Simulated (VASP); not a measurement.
# RbBeBr3: structure and properties in VASP, part 2 of 3

Wanted: the relaxed cell of RbBeBr3 and its properties. The cell is invented: it takes the structure of a Materials Project entry for RbCaBr3 (space group 8 there), with some of its atoms replaced by other elements, volume scaled by an estimate. It may not be a known or stable phase. Left out of this account: 2 further runs (bands with HSE06: it ended just at its time limit, and its output was not read; orbitals: starting orbitals for a run that is left out).

VASP 6.6.1, plane waves and PAW; the level of theory is named at each step.

So far, gap on the k-mesh (eV): step 3 (relaxing cell and atoms (PBE + D3(BJ))) 4.11.

## Step 4: Density, ELF and potential (PBE + D3(BJ))

Level of this step: PBE with D3(BJ); plane waves and PAW (Rb_sv, Br, Be); invented cell (VASP).

The relaxed cell gets a fresh self-consistent run, on a basis set for its own volume, to fix the density and to check the remaining stress.

File INCAR:

```
SYSTEM = RbBeBr3
PREC = Accurate
ENCUT = 400
EDIFF = 1E-06
NELM = 100
ISMEAR = -1
SIGMA = 0.05
LREAL = .FALSE.
ALGO = Normal
GGA = PE
IVDW = 12
NBANDS = 22
LORBIT = 11
LWAVE = .FALSE.
LCHARG = .TRUE.
ISIF = 2
LELF = .TRUE.
LVHAR = .TRUE.
```

File POSCAR:

```
RbBeBr3
1.0
    4.0228126012     -3.6671894619      0.2571175012
    4.0228126012      3.6671894619      0.2571175012
    0.3658341012      0.0000000000      5.4384423269
Rb Br Be
1 3 1
Direct
    0.9936651526      0.9936651526      0.9832275554
    0.5340062116      0.0455416199      0.5221225855
    0.5345588049      0.5345588049      0.0335450837
    0.0455416199      0.5340062116      0.5221225855
    0.3875072112      0.3875072112      0.3756921898
```

File KPOINTS:

```
Automatic mesh
0
Gamma
5 5 5
0 0 0
```

The projector-augmented-wave data sets are Rb_sv, Br and Be (PBE family, release 64).

On the command line:

```
mpirun -np 2 vasp_std
```

The program printed:

```text
[banner, memory and clock lines left out]
running    2 mpi-ranks, on    1 nodes
 distrk:  each k-point on    2 cores,    1 groups
 distr:  one band on    1 cores,    2 groups

 POSCAR found type information on POSCAR RbBrBe
 POSCAR found :  3 types and       5 ions
 LDA part: xc-table for (Slater+PW92), standard interpolation
 POSCAR, INCAR and KPOINTS ok, starting setup
 FFT: planning ... GRIDC
 FFT: planning ... GRID_SOFT
 FFT: planning ... GRID
 WAVECAR not read
 entering main loop
       N       E                     dE             d eps       ncg     rms          rms(c)
DAV:   1     0.180032462914E+03    0.18003E+03   -0.11365E+04  1716   0.100E+03
DAV:   2    -0.198911429855E+01   -0.18202E+03   -0.17441E+03  2428   0.198E+02
DAV:   3    -0.161527205741E+02   -0.14164E+02   -0.14110E+02  2328   0.618E+01
DAV:   4    -0.165034782702E+02   -0.35076E+00   -0.35038E+00  2484   0.927E+00
DAV:   5    -0.165104071553E+02   -0.69289E-02   -0.69280E-02  2352   0.119E+00    0.603E+00
DAV:   6    -0.162209458053E+02    0.28946E+00   -0.39786E-01  2148   0.276E+00    0.320E+00
DAV:   7    -0.161666264192E+02    0.54319E-01   -0.33622E-01  2178   0.258E+00    0.954E-01
DAV:   8    -0.161736614473E+02   -0.70350E-02   -0.28457E-02  2446   0.880E-01    0.265E-01
DAV:   9    -0.161744761631E+02   -0.81472E-03   -0.11703E-03  2310   0.199E-01    0.835E-02
DAV:  10    -0.161748192692E+02   -0.34311E-03   -0.54548E-04  2136   0.140E-01    0.269E-02
DAV:  11    -0.161748393756E+02   -0.20106E-04   -0.53774E-05  2166   0.422E-02    0.254E-02
DAV:  12    -0.161748427116E+02   -0.33360E-05   -0.75197E-06  2154   0.155E-02    0.269E-03
DAV:  13    -0.161748431005E+02   -0.38886E-06   -0.80979E-07  1548   0.566E-03
   1 F= -.17194973E+02 E0= -.17194973E+02  d E =-.394563E-10
```

Wall time 36 s (2 MPI ranks of Intel Xeon Platinum 8488C (Sapphire Rapids), shared host); peak memory 0.43 GiB; 69 s of CPU time.

From OUTCAR (step 4):

```text
  LATTYP: Found a base centered monoclinic cell.
 ALAT       =     8.0620420822
 B/A-ratio  =     0.9097420789
 C/A-ratio  =     0.6760982986
 COS(beta)  =    -0.1306207096

The static configuration has the point symmetry C_1h.

 Found     39 irreducible k-points:

   dimension x,y,z NGX =    36 NGY =   36 NGZ =   36
   dimension x,y,z NGXF=    72 NGYF=   72 NGZF=   72

   ENCUT  =  400.0 eV  29.40 Ry    5.42 a.u.   8.89  8.89  8.89*2*pi/ulx,y,z

   NELECT =      32.0000    total number of electrons

 E-fermi :   0.3343

 k-point     1 :       0.0000    0.0000    0.0000
  band No.  band energies     occupation
    ...
     12      -1.8256      2.00000
     13      -1.4925      2.00000
     14      -1.2058      2.00000
     15      -1.1985      2.00000
     16      -1.0656      2.00000
     17       3.3772      0.00000
     18       3.5388      0.00000
     19       5.2977      0.00000
     20       5.2997      0.00000
     21       5.4651      0.00000
    ...

 k-point     2 :       0.2000   -0.0000    0.0000
  band No.  band energies     occupation
    ...
     12      -1.8674      2.00000
     13      -1.6061      2.00000
     14      -1.3534      2.00000
     15      -1.3241      2.00000
     16      -1.1545      2.00000
     17       3.6721      0.00000
     18       4.0576      0.00000
     19       5.4725      0.00000
     20       5.6860      0.00000
     21       5.7261      0.00000
    ...

 Edisp (eV)   -1.02013

  Total       0.01715    -0.01724     0.00068     0.00000     0.00000    -0.00164
  in kB       0.17198    -0.17286     0.00686     0.00000     0.00000    -0.01640
  external pressure =        0.00 kB  Pullay stress =        0.00 kB

 POSITION                                       TOTAL-FORCE (eV/Angst)
 -----------------------------------------------------------------------------------
      8.35436      0.00000      5.85820         0.004811      0.000000     -0.002205
      2.52242     -1.79129      2.98855        -0.001975     -0.001382      0.004909
      4.31313      0.00000      0.45732        -0.003665      0.000000      0.000379
      2.52242      1.79129      2.98855        -0.001975      0.001382      0.004909
      3.25518      0.00000      2.24245         0.002804      0.000000     -0.007991
 -----------------------------------------------------------------------------------
    total drift:                               -0.000718      0.000000     -0.000322

  FREE ENERGIE OF THE ION-ELECTRON SYSTEM (eV)
  ---------------------------------------------------
  free  energy   TOTEN  =       -17.1949732541 eV

  energy  without entropy=      -17.1949732540  energy(sigma->0) =      -17.19497325

 total charge
# of ion       s       p       d       tot
------------------------------------------
    1        1.935   5.356   0.014   7.304
    2        1.607   3.305   0.013   4.925
    3        1.607   3.305   0.013   4.925
    4        1.607   3.305   0.013   4.925
    5        0.399   0.601   0.000   1.000
--------------------------------------------------
tot          7.153  15.873   0.054  23.080

[... 3 parts as in an earlier step ...]

[... 7 further parts left out ...]
```

This step gave:

| Property | Result |
| --- | --- |
| SCF cycles | 13 |
| Fermi energy | 0.3343 eV |
| pressure | 1.99e-4 GPa |

Valence electrons inside each PAW sphere by angular momentum. Sphere charges, by row:

| atom | s (e) | p (e) | d (e) | tot (e) |
| --- | --- | --- | --- | --- |
| Rb1 | 1.935 | 5.356 | 0.014 | 7.304 |
| Br2 | 1.607 | 3.305 | 0.013 | 4.925 |
| Br3 | 1.607 | 3.305 | 0.013 | 4.925 |
| Br4 | 1.607 | 3.305 | 0.013 | 4.925 |
| Be5 | 0.399 | 0.601 | 0 | 1 |

Electrostatic potential energy in the ac plane of the cell as run, not the conventional one, at fractional y = 0.534, with atoms of Br within 0.2 Å of it. With pseudopotentials it is smooth inside the atoms' cores, unlike the true potential.

Ten even steps from '_' (-52 eV) to '@' (5 eV), each cell a mean:
```
@@@@@@@@@@@@++____..**@@@@@@@@
@@@@@@@@@@@@%%**==**%%@@@@@@@@
@@@@@@@@@@@@@@@@@@@@@@@@@@@@@@
@@@@@@@@@@@@@@@@@@@@@@@@@@@@@@
++**%%@@@@@@@@@@@@@@@@@@@@@@##
____==%%@@@@@@@@@@@@@@@@@@##::
......**@@@@@@@@@@@@@@@@@@**__
..____**%%%%%%@@@@@@@@@@@@##__
..__--##%%%%%%%%@@@@@@@@@@%%++
####%%%%%%%%%%%%@@@@@@@@@@@@%%
@@@@@@@@@@%%%%%%@@@@@@@@@@@@@@
@@@@@@@@@@@@%%####%%@@@@@@@@@@
@@@@@@@@@@%%++....==%%@@@@@@@@
@@@@@@@@@@%%..______++@@@@@@@@
@@@@@@@@@@%%..__::__==@@@@@@@@
```
Columns run along a (5.4 Å; values clipped at the 3rd and 97th percentile), rows up along c (5.5 Å). Atoms in or near the plane, at fractional coordinates: Br at (0.53, 0.03), Br at (0.05, 0.52).

ELF in the ac plane of the cell as run, not the conventional one, at fractional y = 0.534, with atoms of Br within 0.2 Å of it. It is the smooth field of the valence electrons, not physical close to the nuclei.

Ten even steps from '_' (0.00) to '@' (0.89), each cell a mean:
```
______::**@@@@@@%%@@@@%%++..__
....____--##@@@@@@@@@@**::____
++++::____--**%%%%%%**::__..--
@@%%##--____..====--..__..++%%
@@@@@@##--______________==%%@@
@@@@@@%%**--__________::##@@@@
****%%@@%%++..________--%%@@@@
****%%@@@@**::________--%%@@@@
@@@@@@@@%%==......____..**@@@@
@@@@%%##++----++++--____--##@@
%%##**==::==##%%%%**--____--##
==--::..--**@@@@@@%%##--____::
______..++%%@@@@@@@@@@##--____
______::**@@@@##**@@@@@@**..__
______--##@@@@##++%%@@@@**::__
```
Columns run along a (5.4 Å), rows up along c (5.5 Å). Atoms in or near the plane, at fractional coordinates: Br at (0.53, 0.03), Br at (0.05, 0.52).

Valence density in the ac plane of the cell as run, not the conventional one, at fractional y = 0.534, with atoms of Br within 0.2 Å of it. It is the smooth field of the valence electrons, not physical close to the nuclei.

Ten even steps from '_' (-0.2 e/Å³) to '@' (1.1 e/Å³), each cell a mean:
```
........::==%%@@%%@@##--::....
........::::==##%%##==::::....
::::::....::::------::::::::::
----::::....::::::::::..::::--
####++--::..............::--**
@@@@%%++::::..........::--++@@
::--@@##--::..........::--##@@
----@@##==::::........::--**@@
@@@@@@**==::::::........::==%%
****++==--::::::::::....::::==
------::::----==--::::....::::
::::::::::--++##**==--::......
......::::==%%@@@@%%++::::....
......::--++@@**--@@##--::....
......::::++@@==__%%%%==::....
```
Columns run along a (5.4 Å), rows up along c (5.5 Å). Atoms in or near the plane, at fractional coordinates: Br at (0.53, 0.03), Br at (0.05, 0.52).

In this run the pressure is 0.00 GPa, small enough to go on.

## Step 5: Band structure (PBE + D3(BJ))

The mesh alone shows little of the dispersion and can miss band extrema, so KPOINTS_OPT adds a path through the symmetry points after the self-consistent cycle.

File INCAR:

```
SYSTEM = RbBeBr3
PREC = Accurate
ENCUT = 400
EDIFF = 1E-06
NELM = 100
ISMEAR = -1
SIGMA = 0.05
LREAL = .FALSE.
ALGO = Normal
GGA = PE
IVDW = 12
NBANDS = 31
LORBIT = 11
LWAVE = .FALSE.
LCHARG = .FALSE.
KPAR = 2
```

POSCAR is that of step 4.

KPOINTS is that of step 4.

File KPOINTS_OPT:

```
Line mode
16
Line-mode
Reciprocal
  0.00000000   0.00000000   0.00000000 GAMMA
 -0.46375608  -0.46375608  -0.62479985 Y

 -0.46375608  -0.46375608  -0.62479985 Y
 -0.42024339  -0.42024339  -0.66000341 F

 -0.42024339  -0.42024339  -0.66000341 F
 -0.50000000  -0.50000000  -0.50000000 L

 -0.50000000  -0.50000000  -0.50000000 L
 -0.58016882  -0.41983118  -0.50000000 I

 -0.41983118   0.41983118   0.50000000 I1
  0.00000000   0.00000000   0.50000000 Z

  0.00000000   0.00000000   0.50000000 Z
 -0.50726876  -0.50726876   0.41040372 H

 -0.50726876  -0.50726876   0.41040372 H
 -0.57975661  -0.57975661  -0.33999659 F1

 -0.49273124   0.50726876  -0.41040372 H1
 -0.53624392   0.46375608  -0.37520015 Y1

 -0.53624392   0.46375608  -0.37520015 Y1
 -0.50000000   0.50000000   0.00000000 X

 -0.50000000   0.50000000   0.00000000 X
  0.00000000   0.00000000   0.00000000 GAMMA

  0.00000000   0.00000000   0.00000000 GAMMA
 -0.50000000   0.00000000  -0.50000000 N

 -0.50000000   0.00000000   0.00000000 M
  0.00000000   0.00000000   0.00000000 GAMMA
```

On the command line:

```
mpirun -np 2 vasp_std
```

The program printed:

```text
[... set-up lines as in an earlier step ...]
 entering main loop
       N       E                     dE             d eps       ncg     rms          rms(c)
DAV:   1     0.158697605022E+03    0.15870E+03   -0.10916E+04  2418   0.710E+02
DAV:   2    -0.341109125777E+01   -0.16211E+03   -0.15315E+03  3251   0.155E+02
DAV:   3    -0.162540921563E+02   -0.12843E+02   -0.12775E+02  3388   0.446E+01
DAV:   4    -0.165052602686E+02   -0.25117E+00   -0.25092E+00  3281   0.590E+00
DAV:   5    -0.165105865036E+02   -0.53262E-02   -0.53260E-02  3390   0.696E-01    0.603E+00
DAV:   6    -0.162209496095E+02    0.28964E+00   -0.26188E-01  3003   0.195E+00    0.321E+00
DAV:   7    -0.161673413144E+02    0.53608E-01   -0.24705E-01  3248   0.189E+00    0.943E-01
DAV:   8    -0.161738753727E+02   -0.65341E-02   -0.22326E-02  3043   0.617E-01    0.228E-01
DAV:   9    -0.161745046435E+02   -0.62927E-03   -0.12137E-03  3211   0.143E-01    0.760E-02
DAV:  10    -0.161748251898E+02   -0.32055E-03   -0.41188E-04  2769   0.949E-02    0.241E-02
DAV:  11    -0.161748395121E+02   -0.14322E-04   -0.28084E-05  3173   0.247E-02    0.230E-02
DAV:  12    -0.161748425919E+02   -0.30798E-05   -0.71442E-06  2878   0.117E-02    0.304E-03
DAV:  13    -0.161748431111E+02   -0.51919E-06   -0.64195E-07  2554   0.381E-03
   1 F= -.17194973E+02 E0= -.17194973E+02  d E =-.122505E-10
 Start KPOINTS_OPT (optional k-point list driver)
k-point batch [1-39\192]
       N       E                     dE             ncg
DAV:   1    -0.255699897694E+04   -0.27557E+05     2418
DAV:   2    -0.869547633704E+04   -0.61385E+04     3172
DAV:   3    -0.917304052398E+04   -0.47756E+03     3285
DAV:   4    -0.918310515841E+04   -0.10065E+02     3445
DAV:   5    -0.918327566727E+04   -0.17051E+00     3181
DAV:   6    -0.918328092217E+04   -0.52549E-02     3604
DAV:   7    -0.918328094283E+04   -0.20661E-04     3067
DAV:   8    -0.918328094308E+04   -0.24303E-06     2384
[...]
k-point batch [157-192\192]
       N       E                     dE             ncg
DAV:   1    -0.177334919460E+04   -0.12610E+05     2232
DAV:   2    -0.742257976183E+04   -0.56492E+04     2910
DAV:   3    -0.787457481453E+04   -0.45200E+03     3096
DAV:   4    -0.788310831200E+04   -0.85335E+01     3150
DAV:   5    -0.788326619614E+04   -0.15788E+00     3027
DAV:   6    -0.788327032612E+04   -0.41300E-02     3226
DAV:   7    -0.788327034545E+04   -0.19332E-04     2923
DAV:   8    -0.788327034568E+04   -0.22633E-06     2042
```

The job ended after 3.7 min (2 MPI ranks; peak memory 0.67 GiB).

From OUTCAR (step 5):

```text
   k-points           NKPTS =     39   k-points in BZ     NKDIM =     39   number of bands    NBANDS=     31

   NELECT =      32.0000    total number of electrons

 E-fermi :   0.3954

 k-point     2 :       0.2000   -0.0000    0.0000
  band No.  band energies     occupation
    ...
     12      -1.8674      2.00000
     13      -1.6061      2.00000
     14      -1.3533      2.00000
     15      -1.3241      2.00000
     16      -1.1544      2.00000
     17       3.6721      0.00000
     18       4.0576      0.00000
     19       5.4725      0.00000
     20       5.6860      0.00000
     21       5.7261      0.00000
    ...

 Edisp (eV)   -1.02013

  Total       0.01675    -0.01776     0.00022     0.00000     0.00000    -0.00156
  in kB       0.16792    -0.17806     0.00222     0.00000     0.00000    -0.01560
  external pressure =       -0.00 kB  Pullay stress =        0.00 kB

 POSITION                                       TOTAL-FORCE (eV/Angst)
 -----------------------------------------------------------------------------------
      8.35436      0.00000      5.85820         0.004708     -0.000000     -0.002277
      2.52242     -1.79129      2.98855        -0.001783     -0.000924      0.004719
      4.31313      0.00000      0.45732        -0.003930     -0.000000      0.000844
      2.52242      1.79129      2.98855        -0.001783      0.000924      0.004719
      3.25518      0.00000      2.24245         0.002788     -0.000000     -0.008004
 -----------------------------------------------------------------------------------
    total drift:                               -0.000556      0.000000     -0.000207

  FREE ENERGIE OF THE ION-ELECTRON SYSTEM (eV)
  ---------------------------------------------------
  free  energy   TOTEN  =       -17.1949732646 eV

  energy  without entropy=      -17.1949732646  energy(sigma->0) =      -17.19497326

[... 9 parts as in an earlier step ...]

[... 7 further parts left out ...]
```

Within 0.02 Å the cell has space group R3m; at a tight tolerance a small distortion makes it Cm. Spin-orbit coupling is off here; it would split degenerate levels, and it lifts a valence top of Br p states by about 0.1 eV. The path was typed for another setting of this lattice: F, F1, H, H1, X, Y and Y1 lie outside the first zone, so these labels don't mark the standard points and true extrema may be missed.

Numbers from this step:

```yaml
bands: 31
fermi_energy: 0.3954 eV
pressure: -2.64e-4 GPa
least_gap_on_mesh_and_path: 4.067 eV
least_direct_gap_on_mesh_and_path: 4.443 eV
valence_top_at_k: -0.5, -0.5, -0.5
```

Electronic bands along the path, in eV, zero at the valence-band top; v1 is the highest filled band, c1 the lowest empty one:

| point | v4 | v3 | v2 | v1 | c1 | c2 | c3 | c4 |
| --- | --- | --- | --- | --- | --- | --- | --- | --- |
| Γ | -0.80 | -0.52 | -0.51 | -0.38 | 4.07 | 4.23 | 5.99 | 5.99 |
| 0.47 of the way | -0.88 | -0.67 | -0.67 | -0.23 | 5.06 | 5.70 | 6.25 | 6.84 |
| Y | -0.92 | -0.35 | -0.28 | -0.10 | 4.98 | 6.58 | 6.71 | 6.83 |
| 0.47 of the way | -0.95 | -0.37 | -0.29 | -0.14 | 5.02 | 6.60 | 6.79 | 6.93 |
| F | -0.99 | -0.40 | -0.32 | -0.18 | 5.08 | 6.57 | 6.88 | 7.06 |
| 0.53 of the way | -0.90 | -0.30 | -0.27 | -0.05 | 4.91 | 6.51 | 6.64 | 6.72 |
| L | -0.88 | -0.26 | -0.26 | 0.00 | 4.85 | 6.40 | 6.61 | 6.61 |
| 0.47 of the way | -0.88 | -0.27 | -0.27 | -0.02 | 4.87 | 6.44 | 6.62 | 6.64 |
| I | -0.91 | -0.31 | -0.28 | -0.07 | 4.94 | 6.56 | 6.66 | 6.77 |
| jump to I1 | -0.91 | -0.31 | -0.28 | -0.07 | 4.94 | 6.56 | 6.66 | 6.77 |
| 0.47 of the way | -1.19 | -0.63 | -0.55 | -0.45 | 5.31 | 6.42 | 6.98 | 7.50 |
| Z | -1.22 | -0.98 | -0.70 | -0.56 | 5.11 | 5.94 | 6.54 | 7.23 |
| 0.47 of the way | -1.12 | -0.67 | -0.54 | -0.32 | 5.31 | 6.14 | 6.87 | 7.44 |
| H | -0.88 | -0.31 | -0.27 | -0.03 | 4.91 | 6.46 | 6.66 | 6.69 |
| 0.53 of the way | -1.11 | -1.01 | -0.63 | -0.21 | 5.55 | 6.82 | 7.01 | 7.56 |
| F1 | -0.99 | -0.40 | -0.32 | -0.18 | 5.08 | 6.57 | 6.88 | 7.06 |
| jump to H1 | -0.88 | -0.31 | -0.27 | -0.03 | 4.91 | 6.46 | 6.66 | 6.69 |
| 0.53 of the way | -0.90 | -0.33 | -0.27 | -0.06 | 4.94 | 6.53 | 6.68 | 6.75 |
| Y1 | -0.92 | -0.35 | -0.28 | -0.10 | 4.98 | 6.58 | 6.71 | 6.83 |
| 0.47 of the way | -0.96 | -0.69 | -0.46 | -0.18 | 5.34 | 6.78 | 6.89 | 7.22 |
| X | -1.11 | -1.02 | -0.62 | -0.19 | 5.58 | 6.87 | 7.08 | 7.56 |
| 0.47 of the way | -1.08 | -0.84 | -0.71 | -0.49 | 4.96 | 5.68 | 6.78 | 6.99 |
| Γ | -0.80 | -0.52 | -0.51 | -0.38 | 4.07 | 4.23 | 5.99 | 5.99 |
| 0.53 of the way | -0.98 | -0.88 | -0.61 | -0.39 | 4.91 | 5.65 | 6.63 | 6.83 |
| N | -1.12 | -1.02 | -0.62 | -0.19 | 5.58 | 6.87 | 7.08 | 7.56 |
| jump to M | -1.23 | -0.98 | -0.71 | -0.55 | 5.11 | 5.94 | 6.55 | 7.23 |

Of the projections kept (Rb, Br, Be), the largest for each band there; the rest of the weight can lie on other orbitals:

| point | v4 | v3 | v2 | v1 | c1 | c2 | c3 | c4 |
| --- | --- | --- | --- | --- | --- | --- | --- | --- |
| Γ | Br 0.92 | Br 0.96 | Br 0.96 | Br 1.00 | Be 0.55 | Br 0.58 | Rb 0.59 | Rb 0.60 |
| Y | Br 0.93 | Br 1.00 | Br 1.00 | Br 1.00 | Be 0.49 | Br 0.49 | Br 0.49 | Br 0.52 |
| F | Br 0.93 | Br 0.99 | Br 1.00 | Br 1.00 | Be 0.49 | Br 0.50 | Br 0.43 | Br 0.52 |
| L | Br 0.92 | Br 1.00 | Br 1.00 | Br 1.00 | Be 0.48 | Br 0.46 | Br 0.50 | Br 0.50 |
| I | Br 0.93 | Br 1.00 | Br 1.00 | Br 1.00 | Be 0.48 | Br 0.47 | Br 0.50 | Br 0.50 |
| I1 | Br 0.93 | Br 1.00 | Br 1.00 | Br 1.00 | Be 0.48 | Br 0.47 | Br 0.50 | Br 0.50 |

The path lowers the gap by 0.04 eV against the mesh alone, so a band edge lies off the mesh.

(Part 2 of 3 ends here.)

[Lines on the potential files, build, host, timing and source positions are cut from VASP's logs without a mark.]

[Logs are printed without paths, hosts, clocks, repeated set-up lines and the standing remarks that a program may print on its own settings, such as how far it seeks lower states.]

[Hosts, paths, dates, database ids (printed as entryN), source tags and the programs' standing remarks are cut or masked in the printed files.]

[A measured line is paired with the nearest computed mode of its activity, which favours agreement.]

[In band tables of VASP the shares of atoms and orbitals are scaled to a sum of 1 inside the atoms' spheres.]
